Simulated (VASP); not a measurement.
# BiPd3 (Pm-3m) in VASP: notebook, part 2 of 2

VASP 6.6.1.

### Step 4. Relaxation of cell and atoms, PBEsol

This run uses another cell than the first one, of 22.63 Å³/atom.

INCAR

```
SYSTEM = BiPd3
PREC = Accurate ; ENCUT = 500
EDIFF = 1E-7 ; ISMEAR = -1
SIGMA = 0.1 ; LREAL = .False.
LASPH = .True. ; NELM = 120
ALGO = Normal ; ISIF = 3
LWAVE = .False. ; LCHARG = .False.
GGA = PS ; IBRION = 2
NSW = 80 ; EDIFFG = -0.03
GGA_COMPAT = .False. ; NELMIN = 4
```

KPOINTS

```
regular mesh
0
Gamma
  5 5 5
  0 0 0
```

POSCAR

```
BiPd3
1.0
    4.4900000000      0.0000000000      0.0000000000
    0.0000000000      4.4900000000      0.0000000000
    0.0000000000      0.0000000000      4.4900000000
Bi Pd
1 3
Direct
    0.0000000000      0.0000000000      0.0000000000
    0.5000000000      0.0000000000      0.0000000000
    0.0000000000      0.0000000000      0.5000000000
    0.0000000000      0.5000000000      0.0000000000
```

Potentials or basis: VASP PAW PBE potentials, release 64 (Bi_d, Pd).

Run with:

```sh
$ cat potpaw_PBE.64/Bi_d/POTCAR potpaw_PBE.64/Pd/POTCAR > POTCAR
$ mpirun -np 1 vasp_std > vasp.out
```

OUTCAR:

```text
SYSTEM = BiPd3
   PREC = Accurate
   ENCUT = 500
   EDIFF = 1E-7
   ISMEAR = -1
   LREAL = .False.
   LASPH = .True.
   NELM = 120
   ISIF = 3
   GGA = PS
   IBRION = 2
   NSW = 80
   EDIFFG = -0.03
   NELMIN = 4

 ion  position               nearest neighbor table
   1  0.000  0.000  0.000-   2 2.25   3 2.25   4 2.25   3 2.25   4 2.25   2 2.25
   2  0.500  0.000  0.000-   1 2.25   1 2.25   4 3.17   3 3.17   4 3.17   3 3.17   3 3.17   4 3.17
                             3 3.17   4 3.17
   3  0.000  0.000  0.500-   1 2.25   1 2.25   4 3.17   2 3.17   2 3.17   4 3.17   4 3.17   4 3.17
                             2 3.17   2 3.17
   4  0.000  0.500  0.000-   1 2.25   1 2.25   3 3.17   3 3.17   2 3.17   2 3.17   3 3.17   3 3.17
                             2 3.17   2 3.17

  LATTYP: Found a simple cubic cell.
 ALAT       =     4.4900000000

  Lattice vectors:

 A1 = (   4.4900000000,   0.0000000000,   0.0000000000)
 A2 = (   0.0000000000,   4.4900000000,   0.0000000000)
 A3 = (   0.0000000000,   0.0000000000,   4.4900000000)

Analysis of symmetry for initial positions (statically):
=====================================================================
 Subroutine PRICEL returns:
 Original cell was already a primitive cell.

 Routine SETGRP: Setting up the symmetry group for a
 simple cubic supercell.

 Subroutine GETGRP returns: Found 48 space group operations
[... 128 lines left out ...]
  Fermi-wavevector in a.u.,A,eV,Ry     =   1.296879  2.450745 22.883559  1.681894
  Thomas-Fermi vector in A             =   2.428307
   LORBIT       =      0    0 simple, 1 ext, 2 COOP (PROOUT), +10 PAW based schemes
   GGA     = PS    functional components
   LHFCALC =     F    Hartree Fock is set to
   AEXX    =    0.0000 exact exchange contribution
   IVDW    =     0    specifies the selected vdW correction
   LEPSILON=     F    determine dielectric tensor
   LRPA    =     F    only Hartree local field effects (RPA)
 conjugate gradient relaxation of ions
 non-spin polarized calculation
  energy-cutoff  :      500.00
  volume of cell :       90.52
 maximum number of plane-waves:      2325
 NGX is ok and might be reduce to    36
   NGX = 17   NGY = 17   NGZ = 17

--------------------------------------- Ionic step        1  -------------------------------------------

 number of electron      45.0000004 magnetization

 Free energy of the ion-electron system (eV)
  ---------------------------------------------------
  ext. energy  EPLUGINS =         0.00000000
  ---------------------------------------------------
  free energy    TOTEN  =       -12.99076293 eV

  energy without entropy =      -12.87743897  energy(sigma->0) =      -12.93410095

 E-fermi :   6.1599     XC(G=0): -10.5368

 val. band max:        6.1199152330   @ k =   0.4000   0.4000   0.4000
 cond. band min:       6.2017371605   @ k =   0.4000   0.2000   0.2000
 fundamental gap:      0.0818219275
 Fermi energy:         6.1599322886
[... 756 lines left out ...]
--------------------------------------- Ionic step        5  -------------------------------------------

 number of electron      44.9999987 magnetization

 Free energy of the ion-electron system (eV)
  ---------------------------------------------------
  ext. energy  EPLUGINS =         0.00000000
  ---------------------------------------------------
  free energy    TOTEN  =       -17.42943910 eV

  energy without entropy =      -17.27869154  energy(sigma->0) =      -17.35406532

 E-fermi :   2.4017     XC(G=0):  -8.6649

 val. band max:        2.3924372892   @ k =   0.2000   0.2000   0.0000
 cond. band min:       2.4099539105   @ k =   0.4000   0.2000   0.0000
 fundamental gap:      0.0175166213
 Fermi energy:         2.4016721583
[... 329 lines left out ...]
  FREE ENERGIE OF THE ION-ELECTRON SYSTEM (eV)
  ---------------------------------------------------
  free  energy   TOTEN  =       -17.4294391006 eV

  energy  without entropy=      -17.2786915353  energy(sigma->0) =      -17.35406532

 reached required accuracy - stopping structural energy minimisation
```

OSZICAR:

```text
N       E                     dE             d eps       ncg     rms          rms(c)
DAV:   1     0.418223442244E+03    0.41822E+03   -0.22170E+04   540   0.171E+03
DAV:   2     0.170107101527E+02   -0.40121E+03   -0.39031E+03   585   0.442E+02
DAV:   3    -0.123038804956E+02   -0.29315E+02   -0.28615E+02   578   0.129E+02
[... 65 lines left out ...]
DAV:   6    -0.174294252067E+02    0.12353E-04   -0.13241E-04   642   0.111E-01    0.186E-02
DAV:   7    -0.174294359646E+02   -0.10758E-04   -0.39472E-05   603   0.440E-02    0.374E-03
DAV:   8    -0.174294380571E+02   -0.20925E-05   -0.32140E-06   575   0.103E-02    0.163E-03
DAV:   9    -0.174294390207E+02   -0.96359E-06   -0.16967E-06   528   0.491E-03    0.621E-04
DAV:  10    -0.174294391006E+02   -0.79912E-07   -0.13264E-07   460   0.141E-03
   5 F= -.17429439E+02 E0= -.17354065E+02  d E =-.443868E+01
```

Wall time 2 min (1 thread of Intel Xeon 8481C, shared host); peak memory 0.22 GiB.

Results:

* Free energy: -17.4294 eV
* Relaxed volume: 32.92 Å³/atom
* Relaxed cell: a = 5.088 Å, b = 5.088 Å, c = 5.088 Å, α = 90.00°, β = 90.00°, γ = 90.00°
* Space group after relaxing (to 0.1 Å): Pm-3m (No. 221)
* Energy gained by relaxing: 1109.7 meV/atom
* Ionic steps: 5
* Pressure after relaxing: 0.0 GPa
* Band gap on the k mesh: zero (an odd number of electrons rules out a gap without spin polarisation)

Step by step:
```tsv
step	energy change (eV)	largest force (eV/Å)	pressure (GPa)	volume (Å³)
1	0.0000	0.0000	49.73	90.52
2	-1.3536	0.0000	-6.51	217.25
3	-4.4162	0.0000	-1.58	136.16
4	-4.4337	0.0000	-0.77	133.80
5	-4.4387	0.0000	0.03	131.69
```

Final structure:
```
Bi Pd
1.0
     5.08769    0.00000    0.00000
     0.00000    5.08769    0.00000
     0.00000    0.00000    5.08769
Bi Pd
1 3
Direct
  0.00000 0.00000 0.00000
  0.50000 0.00000 0.00000
  0.00000 0.00000 0.50000
  0.00000 0.50000 0.00000
```

Levels at points of the mesh, in eV from the Fermi level:
| k point | band 20 | band 21 | band 22 | band 23 | band 24 | band 25 |
| --- | --- | --- | --- | --- | --- | --- |
| (0.00, 0.00, 0.00) | -1.21 | -1.05 | -1.05 | -1.05 | -0.64 | 2.80 |

Caveat: the volume moved by over 15 % at a fixed basis, so the end points are rough; the PAW data sets were made with another functional, which shifts forces and pressure a little; spin-orbit coupling is left out, which moves the levels of the heavy elements.

### Step 5. Summary

| task | cell | k mesh | gap on the mesh (eV) | pressure (GPa) | relaxed volume (Å³/atom) |
| --- | --- | --- | --- | --- | --- |
| relaxation of cell and atoms | relaxed from a = 5.092 Å, 4 atoms, atomic positions A | 5 × 5 × 5 | none | -0.1 | 33.17 |
| single point | a = 4.068 Å, 4 atoms, atomic positions B | 6 × 6 × 6 | none | 0.2 | - |
| relaxation of cell and atoms | relaxed from a = 4.490 Å, 4 atoms, atomic positions A | 5 × 5 × 5 | none | 0.0 | 32.92 |

Alike in all rows: level PBEsol; potentials or basis VASP PAW PBE potentials, release 64 (Bi_d, Pd); no spin polarisation; cutoff (eV) 500; smearing fermi-dirac 0.1 eV.

Caveats: the PAW data sets were made with another functional, which shifts forces and pressure a little; spin-orbit coupling is left out, which moves the levels of the heavy elements; the volume moved by over 15 % at a fixed basis, so the end points are rough (at least some runs).

Total energies depend on the potentials used, so only differences within one code and one set of settings carry meaning.

The gap in the log of VASP goes by the Fermi energy; the results here count the filled bands.